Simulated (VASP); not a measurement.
The cell holds one SnO (litharge) monolayer, with vacuum along c. Ionisation potential and electron affinity count from the cell's own band edges, surface states included.

Consider the following.

```
SnO
1.0
    3.74698     0.00000     0.00000
    0.00000     3.74698     0.00000
    0.00000     0.00000    17.75207
Sn O
2 2
Direct
  0.50000   0.00000   0.43401
  0.00000   0.50000   0.56599
  0.50000   0.50000   0.50000
  0.00000   0.00000   0.50000
```

All values below come from LDA (Ceperley-Alder, Perdew-Zunger), VASP's LDA PAW potentials (set 64) (plane waves; VASP 6.6.1). Numerical set-up: 500 eV cut-off, 12×12×1 Γ-centred mesh, Gaussian smearing of 0.050 eV, potentials Sn_d O.

```yaml
energy_to_cut_it_from_the_bulk_per_area: 31.9 meV/Å²
ionisation_potential: 5.76 eV
electron_affinity: 2.75 eV
```

The cell is a sheet with vacuum, built from SnO (litharge).
